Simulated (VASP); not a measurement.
Level of theory: AM05 GGA, VASP's PBE PAW potentials (set 64) (plane waves; VASP 6.6.1).

A VASP calculation is set up with these files.

### INCAR
```
LREAL=.FALSE.   ! projection in real space or not
LCHARG=.FALSE.
EDIFF=1E-7
NELM=100
SYSTEM=NbN
ENCUT=520
LWAVE=.FALSE.
PREC=Accurate
ALGO=Normal   ! blocked Davidson
SIGMA=0.1   ! width (eV)
ISMEAR=1
GGA=AM   ! AM05
ISIF=2   ! forces and stress, cell fixed
LASPH=.TRUE.
LMAXMIX=4   ! l cut-off of mixed one-centre charges
```

### POSCAR
```
NbN
4.455940
  0.0000000000   0.4999999631   0.4999999631
  0.4999999631   0.0000000000   0.4999999631
  0.4999999631   0.4999999631   0.0000000000
Nb N
1 1
Direct
  0.0000000000   0.0000000000   0.0000000000
  0.5000000000   0.5000000000   0.5000000000
```

### KPOINTS
```
Automatic mesh
0
Gamma
14 14 14
0 0 0
```

POTCAR, in this order: Nb_sv N (PBE.64 set). Program: vasp_std.

Output

### OSZICAR
```
       N       E                     dE             d eps       ncg     rms          rms(c)
DAV:   1     0.166218396263E+03    0.16622E+03   -0.10429E+04  2704   0.145E+03
DAV:   2    -0.140014521980E+02   -0.18022E+03   -0.17385E+03  3210   0.495E+02
DAV:   3    -0.239314839603E+02   -0.99300E+01   -0.93202E+01  3825   0.971E+01
DAV:   4    -0.245331039082E+02   -0.60162E+00   -0.60012E+00  4054   0.243E+01
DAV:   5    -0.245508896243E+02   -0.17786E-01   -0.17767E-01  3914   0.331E+00    0.120E+01
DAV:   6    -0.215526160635E+02    0.29983E+01   -0.14781E+01  4355   0.365E+01    0.457E+00
DAV:   7    -0.213779060862E+02    0.17471E+00   -0.85147E-01  3920   0.983E+00    0.257E+00
DAV:   8    -0.213531818441E+02    0.24724E-01   -0.19829E-01  3664   0.471E+00    0.658E-01
DAV:   9    -0.213507283015E+02    0.24535E-02   -0.32279E-02  3703   0.188E+00    0.433E-01
DAV:  10    -0.213504464421E+02    0.28186E-03   -0.23384E-03  3840   0.598E-01    0.118E-01
DAV:  11    -0.213503780158E+02    0.68426E-04   -0.53694E-04  3780   0.235E-01    0.376E-02
DAV:  12    -0.213503774384E+02    0.57738E-06   -0.32345E-05  3510   0.621E-02    0.910E-03
DAV:  13    -0.213503781684E+02   -0.73006E-06   -0.32098E-06  4506   0.256E-02    0.779E-03
DAV:  14    -0.213503785434E+02   -0.37499E-06   -0.44221E-07  3171   0.790E-03    0.457E-04
DAV:  15    -0.213503786059E+02   -0.62469E-07   -0.27221E-08  1797   0.247E-03
   1 F= -.21350379E+02 E0= -.21350160E+02  d E =-.657313E-03
```

File OUTCAR:
```
------------------------ aborting loop because EDIFF is reached ----------------------------------------
  FORCE on cell =-STRESS in cart. coord.  units (eV):
  Direction    XX          YY          ZZ          XY          YZ          ZX
  --------------------------------------------------------------------------------------
  Total       -2.3650539     -2.3650539     -2.3650539     -0.0000000      0.0000000      0.0000000
  in kB     -171.3143381   -171.3143381   -171.3143381     -0.0000000      0.0000000      0.0000000
  external PRESSURE =    -171.3143381 kB  Pullay stress =       0.0000000 kB
  volume of cell :       22.12
      direct lattice vectors                 reciprocal lattice vectors
     0.000000000  2.227969836  2.227969836    -0.224419555  0.224419555  0.224419555
     2.227969836  0.000000000  2.227969836     0.224419555 -0.224419555  0.224419555
     2.227969836  2.227969836  0.000000000     0.224419555  0.224419555 -0.224419555
  FREE ENERGIE OF THE ION-ELECTRON SYSTEM (eV)
  ---------------------------------------------------
  free  energy   TOTEN  =       -21.3503786059 eV

  energy  without entropy=      -21.3497212927  energy(sigma->0) =      -21.35015950
```
(Selected blocks of OUTCAR.)

The compound is NbN in the rock salt structure, the cubic δ form, which competes with hexagonal ones. This cell is one point of a volume scan, at 1.06 of the reference volume. VASP warned that the highest band is occupied, so more bands are needed.
